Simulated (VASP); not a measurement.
Runs of VASP 6.6.1 on Cu5C2. The cell holds a slab with vacuum, 7 atoms: a = 2.556 Å, b = 2.556 Å, c = 24.248 Å, α = 90.00°, β = 90.00°, γ = 120.00°. The cell was built by a generator and needn't be a form met in nature.

```csv
level,potentials or basis,gap on the mesh (eV),largest force (eV/Å)
PBE+D4,"VASP PAW PBE potentials, release 64 (Cu, C)",none,0.25
PBE+D3(BJ),"VASP PAW PBE potentials, release 64 (Cu, C)",none,0.28
PBE+TS,"VASP PAW PBE potentials, release 64 (Cu, C)",none,(b)
PBE,"VASP PAW PBE potentials, release 64 (Cu, C)",none,(a)
LDA,"VASP PAW LDA potentials, release 64 (Cu, C)",none,0.50
```

Alike in all rows: task single point; no spin polarisation; cell as given; k mesh 12 × 12 × 1; cutoff (eV) 520; smearing fermi-dirac 0.05 eV.

Question: Estimate the missing entries.

Answer: (a) 0.20; (b) 0.33.

Caveats: atom-pairwise D2, TS and ULG terms overbind metals (some runs).

A gap of «none» marks a metal or a gap under the smearing width.

Timing: 5 timed runs behind this (inputs of 7 atoms) needed 2.2 to 2.4 min of wall time each (median 2.3 min), on one MPI rank of AMD EPYC 9R45 (Zen 5). The hosts were shared, so the times are rough.
